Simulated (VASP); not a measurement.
# Li in VASP: single point with PBEsol

Aim: the single point of Li with PBEsol.

All numbers are computed with VASP 6.6.1; they aren't measurements. Logs are shortened: lines on timing, memory, paths and dates and some standing lists are left out, and cuts for length are marked.

## (1) The cell of the first run

The cell holds a slab with vacuum, 28 atoms: a = 10.470 Å, b = 9.067 Å, c = 17.936 Å, α = 90.00°, β = 90.00°, γ = 54.74°.

## (2) Single point, PBEsol

File INCAR:

```
SYSTEM = Li
PREC     = Accurate       ! precision mode
ENCUT    = 520            ! plane-wave cutoff, eV
EDIFF    = 1E-6           ! SCF threshold, eV
ISMEAR   = 0              ! smearing method
SIGMA    = 0.1            ! smearing width, eV
LREAL    = Auto         
LASPH    = .TRUE.         ! aspherical terms in the spheres
NELM     = 100            ! most SCF steps
ALGO     = Normal         ! electronic algorithm
ISIF     = 2              ! what is computed and relaxed
LWAVE    = .FALSE.        ! write WAVECAR
LCHARG   = .TRUE.         ! write CHGCAR
GGA      = PS             ! functional
LELF     = .TRUE.         ! ELF
LVHAR    = .TRUE.       
NBANDS   = 62             ! bands
```

File KPOINTS:

```
regular mesh
0
G
  2 2 1
  0 0 0
```

File POSCAR:

```
Li
1.0
   10.4700000000      0.0000000000      0.0000000000
    5.2350000000      7.4034080000      0.0000000000
    0.0000000000      0.0000000000     17.9356050000
Li
28
Direct
    0.0000000000      0.0000000000      0.0557550191
    0.3333333333      0.0000000000      0.0557550191
    0.6666666667      0.0000000000      0.0557550191
   -0.0000000225      0.3333333784      0.0557550191
    0.3333333108      0.3333333784      0.0557550191
    0.6666666442      0.3333333784      0.0557550191
    0.0000000225      0.6666666216      0.0557550191
    0.3333333558      0.6666666216      0.0557550191
    0.6666666892      0.6666666216      0.0557550191
   -0.1511413093      0.2991787026      0.1875589923
    0.1857422197      0.2965226285      0.1898849244
    0.5183683904      0.2987994178      0.1871694877
   -0.1457212644      0.6277699405      0.1836182833
    0.1836044104      0.6291399853      0.1828617434
    0.5168223396      0.6335965815      0.1799084558
   -0.1488725152      0.9643031966      0.1893530773
    0.1782055756      0.9706016472      0.1851826019
    0.5183515767      0.9700517653      0.1853885052
    0.0105558550     -0.0107955687      0.3235442016
    0.3401788132     -0.0143795938      0.3187382305
    0.6683887891     -0.0120864607      0.3234542130
   -0.0014780570      0.3298575467      0.3232266210
    0.3399644217      0.3289309464      0.3237112994
    0.6653596301      0.3346664131      0.3215511269
    0.0053764905      0.6583700372      0.3154564343
    0.3394396334      0.6585789950      0.3049502373
    0.6672138872      0.6582646803      0.3068692693
    0.4897965372      0.6744818062      0.4378046907
```

Potentials or basis: VASP PAW PBE potentials, release 64 (Li_sv).

Launch:

```bash
$ cat potpaw_PBE.64/Li_sv/POTCAR > POTCAR
$ mpirun -np 1 vasp_std > vasp.out
```

OUTCAR:

```text
SYSTEM = Li
   PREC = Accurate
   ENCUT = 520
   EDIFF = 1E-6
   ISMEAR = 0
   LREAL = Auto
   LASPH = .TRUE.
   NELM = 100
   ISIF = 2
   GGA = PS

 ion  position               nearest neighbor table
   1  0.000  0.000  0.056-
   2  0.333  0.000  0.056-
   3  0.667  0.000  0.056-
   4  1.000  0.333  0.056-
   5  0.333  0.333  0.056-
   6  0.667  0.333  0.056-
[... 20 lines left out ...]
  27  0.667  0.658  0.307-
  28  0.490  0.674  0.438-

  LATTYP: Found a base centered orthorhombic cell.
 ALAT       =    10.4700000000
 B/A-ratio  =     1.4142135626
 C/A-ratio  =     1.7130472779

  Lattice vectors:

 A1 = (   5.2350000000,  -7.4034080000,   0.0000000000)
 A2 = (   5.2350000000,   7.4034080000,   0.0000000000)
 A3 = (   0.0000000000,   0.0000000000,  17.9356050000)

Analysis of symmetry for initial positions (statically):
=====================================================================
 Subroutine PRICEL returns:
 Original cell was already a primitive cell.

 Routine SETGRP: Setting up the symmetry group for a
 base centered orthorhombic supercell.

 Subroutine GETGRP returns: Found  1 space group operations
 (whereof  1 operations were pure point group operations)
 out of a pool of  8 trial point group operations.

The static configuration has the point symmetry C_1 .

Analysis of symmetry for dynamics (positions and initial velocities):
=====================================================================
 Subroutine PRICEL returns:
 Original cell was already a primitive cell.

 Routine SETGRP: Setting up the symmetry group for a
 base centered orthorhombic supercell.

 Subroutine GETGRP returns: Found  1 space group operations
 (whereof  1 operations were pure point group operations)
 out of a pool of  8 trial point group operations.

The dynamic configuration has the point symmetry C_1 .

 Subroutine INISYM returns: Found  1 space group operations
 (whereof  1 operations are pure point group operations),
 and found     1 'primitive' translations

----------------------------------------------------------------------------------------

                                     Primitive cell

  volume of cell :    1390.2548

  direct lattice vectors                    reciprocal lattice vectors
    10.470000000  0.000000000  0.000000000     0.095510984 -0.067536464  0.000000000
     5.235000000  7.403408000  0.000000000     0.000000000  0.135072929  0.000000000
     0.000000000  0.000000000 17.935605000     0.000000000  0.000000000  0.055755019

  length of vectors
    10.470000000  9.067285978 17.935605000     0.116976588  0.135072929  0.055755019

  position of ions in fractional coordinates (direct lattice)
     0.000000000  0.000000000  0.055755019
     0.333333333  0.000000000  0.055755019
     0.666666667  0.000000000  0.055755019
     0.999999978  0.333333378  0.055755019
     0.333333311  0.333333378  0.055755019
     0.666666644  0.333333378  0.055755019
[... 20 lines left out ...]
     0.667213887  0.658264680  0.306869269
     0.489796537  0.674481806  0.437804691

  ion indices of the primitive-cell ions
   primitive index   ion index
                 1           1
                 2           2
                 3           3
                 4           4
                 5           5
                 6           6
[... 20 lines left out ...]
                27          27
                28          28

----------------------------------------------------------------------------------------

 KPOINTS: regular mesh

Automatic generation of k-mesh.
 Grid dimensions read from file:
 generate k-points for:    2    2    1

 Generating k-lattice:

  Cartesian coordinates                     Fractional coordinates (reciprocal lattice)
     0.047755492 -0.033768232  0.000000000     0.500000000  0.000000000  0.000000000
     0.000000000  0.067536464  0.000000000     0.000000000  0.500000000  0.000000000
     0.000000000  0.000000000  0.055755019     0.000000000  0.000000000  1.000000000

  Length of vectors
     0.058488294  0.067536464  0.055755019

  Shift w.r.t. Gamma in fractional coordinates (k-lattice)
     0.000000000  0.000000000  0.000000000

 Subroutine IBZKPT returns following result:
 ===========================================

 Found      4 irreducible k-points:

 Following reciprocal coordinates:
            Coordinates               Weight
  0.000000  0.000000  0.000000      1.000000
  0.500000  0.000000  0.000000      1.000000
  0.500000  0.500000  0.000000      1.000000
  0.000000  0.500000  0.000000      1.000000
   k-points           NKPTS =      4   k-points in BZ     NKDIM =      4   number of bands    NBANDS=     62
   number of dos      NEDOS =    301   number of ions     NIONS =     28
   total plane-waves  NPLWV = 784000
   dimension x,y,z NGX =    80 NGY =   70 NGZ =  140
   dimension x,y,z NGXF=   160 NGYF=  140 NGZF=  280
   ions per type =              28
   NGX,Y,Z   is equivalent  to a cutoff of  12.70, 12.83, 12.98 a.u.
   NGXF,Y,Z  is equivalent  to a cutoff of  25.41, 25.67, 25.95 a.u.
 SYSTEM =  Li
   PREC   = accura    normal or accurate (medium, high low for compatibility)
   ISTART =      0    job   : 0-new  1-cont  2-samecut
   ICHARG =      2    charge: 1-file 2-atom 10-const
   ISPIN  =      1    spin polarized calculation?
   LNONCOLLINEAR =      F non collinear calculations
   LSORBIT =      F    spin-orbit coupling
   LASPH  =      T    aspherical Exc in radial PAW
   ENCUT  =  520.0 eV  38.22 Ry    6.18 a.u.  19.47 16.86 33.35*2*pi/ulx,y,z
   NELM   =    100;   NELMIN=  2; NELMDL= -5     # of ELM steps
   EDIFF  = 0.1E-05   stopping-criterion for ELM
   LREAL  =      T    real-space projection
   EDIFFG = 0.1E-04   stopping-criterion for IOM
   NSW    =      0    number of steps for IOM
   IBRION =     -1    ionic relax: 0-MD 1-quasi-New 2-CG
   NFREE  =      0    steps in history (QN), initial steepest desc. (CG)
   ISIF   =      2    stress and relaxation
   ISYM   =      2    0-nonsym 1-usesym 2-fastsym
   POTIM  = 0.5000    time-step for ionic-motion
   TEBEG  =    0.0;   TEEND  =   0.0 temperature during run
   PSTRESS=    0.0 pullay stress
   NELECT =      84.0000    total number of electrons
   NUPDOWN=      -1.0000    fix difference up-down
   EMIN   =  10.00;   EMAX   =-10.00  energy-range for DOS
   EFERMI =   0.00;   METHOD = LEGACY
   ISMEAR =     0;   SIGMA  =   0.10  broadening in eV -4-tet -1-fermi 0-gaus
   EFERMI_NEDOS =   21; number of points for ismear=-14 and -15
   IALGO  =     38    algorithm
   IMIX   =      4    mixing-type and parameters
     AMIX     =   0.40;   BMIX     =  1.00
     AMIX_MAG =   1.60;   BMIX_MAG =  1.00
  volume/ion in A,a.u.               =      49.65       335.07
  Fermi-wavevector in a.u.,A,eV,Ry     =   0.642396  1.213953  5.614760  0.412673
  Thomas-Fermi vector in A             =   1.709053
   LORBIT       =      0    0 simple, 1 ext, 2 COOP (PROOUT), +10 PAW based schemes
   GGA     = PS    functional components
   LHFCALC =     F    Hartree Fock is set to
   AEXX    =    0.0000 exact exchange contribution
   IVDW    =     0    specifies the selected vdW correction
   LEPSILON=     F    determine dielectric tensor
   LRPA    =     F    only Hartree local field effects (RPA)
 non-spin polarized calculation
 Gauss-broadening in eV      SIGMA  =   0.10
  energy-cutoff  :      520.00
  volume of cell :     1390.25
 maximum number of plane-waves:     37499
 NGX is ok and might be reduce to    80
   NGX = 39   NGY = 33   NGZ = 67

 number of electron      83.9999980 magnetization

 Free energy of the ion-electron system (eV)
  ---------------------------------------------------
  ext. energy  EPLUGINS =         0.00000000
  ---------------------------------------------------
  free energy    TOTEN  =       -49.69362839 eV

  energy without entropy =      -49.60775588  energy(sigma->0) =      -49.65069214

 E-fermi :  -1.4319     XC(G=0):  -3.8462

 val. band max:       -1.5140718845   @ k =   0.5000   0.5000   0.0000
 cond. band min:      -1.3832366488   @ k =   0.5000   0.0000   0.0000
 fundamental gap:      0.1308352357
 Fermi energy:        -1.4318980274

 k-point     1 :       0.0000    0.0000    0.0000
  band No.  band energies     occupation
      1     -49.0955      2.00000
      2     -47.9527      2.00000
      3     -47.9497      2.00000
      4     -47.9474      2.00000
      5     -47.9447      2.00000
      6     -47.9031      2.00000
[... 46 lines left out ...]
     53       0.2381      0.00000
     54       0.2425      0.00000

 k-point     2 :       0.5000    0.0000    0.0000
  band No.  band energies     occupation
      1     -49.0955      2.00000
      2     -47.9526      2.00000
      3     -47.9498      2.00000
      4     -47.9474      2.00000
      5     -47.9447      2.00000
      6     -47.9031      2.00000
[... 46 lines left out ...]
     53      -0.3000      0.00000
     54      -0.0969      0.00000

 k-point     3 :       0.5000    0.5000    0.0000
  band No.  band energies     occupation
      1     -49.0955      2.00000
      2     -47.9527      2.00000
      3     -47.9496      2.00000
      4     -47.9474      2.00000
      5     -47.9448      2.00000
      6     -47.9031      2.00000
[... 46 lines left out ...]
     53      -0.3000      0.00000
     54      -0.0975      0.00000

 k-point     4 :       0.0000    0.5000    0.0000
  band No.  band energies     occupation
      1     -49.0955      2.00000
      2     -47.9526      2.00000
      3     -47.9496      2.00000
      4     -47.9475      2.00000
      5     -47.9447      2.00000
      6     -47.9031      2.00000
[... 46 lines left out ...]
     53      -0.3583      0.00000
     54      -0.3139      0.00000
 [bands above 54 left out]

------------------------ aborting loop because EDIFF is reached ----------------------------------------

  FORCE on cell =-STRESS in cart. coord.  units (eV):
  Direction    XX          YY          ZZ          XY          YZ          ZX
  --------------------------------------------------------------------------------------
  -------------------------------------------------------------------------------------
  Total       -4.1415398     -0.1844252     -0.6105470     -0.0009286     -0.0907913     -0.0044897
  in kB       -4.7728526     -0.2125379     -0.7036153     -0.0010702     -0.1046310     -0.0051741
  external PRESSURE =      -1.8963353 kB  Pullay stress =       0.0000000 kB

 VOLUME and BASIS-vectors are now :
 -----------------------------------------------------------------------------
  energy-cutoff  :      520.00
  volume of cell :     1390.25
      direct lattice vectors                 reciprocal lattice vectors
    10.470000000  0.000000000  0.000000000     0.095510984 -0.067536464  0.000000000
     5.235000000  7.403408000  0.000000000     0.000000000  0.135072929  0.000000000
     0.000000000  0.000000000 17.935605000     0.000000000  0.000000000  0.055755019

 POSITION                                       TOTAL-FORCE (eV/Angst)
 -----------------------------------------------------------------------------------
      0.00000      0.00000      1.00000        -0.027218      0.005578      0.008055
      3.49000      0.00000      1.00000         0.000176      0.022379      0.037834
      6.98000      0.00000      1.00000         0.026797      0.001889      0.005140
     12.21500      2.46780      1.00000         0.003455      0.010050      0.039038
      5.23500      2.46780      1.00000        -0.005004      0.010561      0.032258
      8.72500      2.46780      1.00000         0.000548     -0.006218      0.026207
[... 20 lines left out ...]
     10.43175      4.87340      5.50389         0.009941      0.020098     -0.003520
      8.65908      4.99346      7.85229        -0.000004     -0.009268      0.008325
 -----------------------------------------------------------------------------------
    total drift:                                0.004746     -0.005664      0.005828

  FREE ENERGIE OF THE ION-ELECTRON SYSTEM (eV)
  ---------------------------------------------------
  free  energy   TOTEN  =       -49.6936283946 eV

  energy  without entropy=      -49.6077558838  energy(sigma->0) =      -49.65069214
```

Run time: 22 min. Hardware: 1 thread of Intel Xeon Platinum 8375C at 2.90GHz (Ice Lake), shared host; peak memory 1.2 GiB.

What came out:

* Free energy: -49.6936 eV
* Largest force: 0.065 eV/Å
* Band gap on the k mesh: zero (bands 42 and 43 overlap by 0.25 eV)

Forces on the atoms (eV/Å):
```
Li  -0.027  0.006  0.008
Li   0.000  0.022  0.038
Li   0.027  0.002  0.005
Li   0.003  0.010  0.039
Li  -0.005  0.011  0.032
Li   0.001 -0.006  0.026
Li  -0.002  0.030 -0.058
Li  -0.028  0.027 -0.021
Li   0.031  0.025 -0.025
Li   0.005 -0.020 -0.001
Li  -0.001 -0.017  0.003
Li  -0.003 -0.012  0.005
Li  -0.004 -0.019 -0.010
Li   0.003 -0.029 -0.013
Li   0.001 -0.011 -0.030
Li   0.002 -0.019  0.014
Li   0.018 -0.041  0.005
Li  -0.020 -0.046  0.007
Li  -0.005  0.013  0.004
Li  -0.001  0.030 -0.022
Li   0.005  0.013  0.003
Li  -0.001  0.001 -0.003
Li   0.000 -0.001 -0.002
Li   0.000 -0.012  0.004
Li  -0.002  0.014 -0.009
Li  -0.006  0.022 -0.005
Li   0.010  0.020 -0.004
Li   0.000 -0.009  0.008
```

Levels at points of the mesh, in eV from the Fermi level:
```csv
k point,band 39,band 40,band 41,band 42,band 43,band 44
"(0.00, 0.00, 0.00)",-0.76,-0.75,-0.71,-0.21,-0.20,0.17
"(0.50, 0.00, 0.00)",-0.52,-0.28,-0.08,0.05,0.06,0.09
"(0.50, 0.50, 0.00)",-0.52,-0.28,-0.08,0.05,0.06,0.09
"(0.00, 0.50, 0.00)",-0.26,-0.24,-0.23,-0.12,0.30,0.32
```

Caveat: the k points lie up to 0.37 Å⁻¹ apart; the cutoff is under 1.25 times the usual one of these potentials, so pressure, stress and relaxed cells hold a basis-set (Pulay) error; there is no dipole correction, which matters where the two faces differ; the PAW data sets were made with another functional, which shifts forces and pressure a little.

The gap in the log of VASP goes by the Fermi energy; the results here count the filled bands.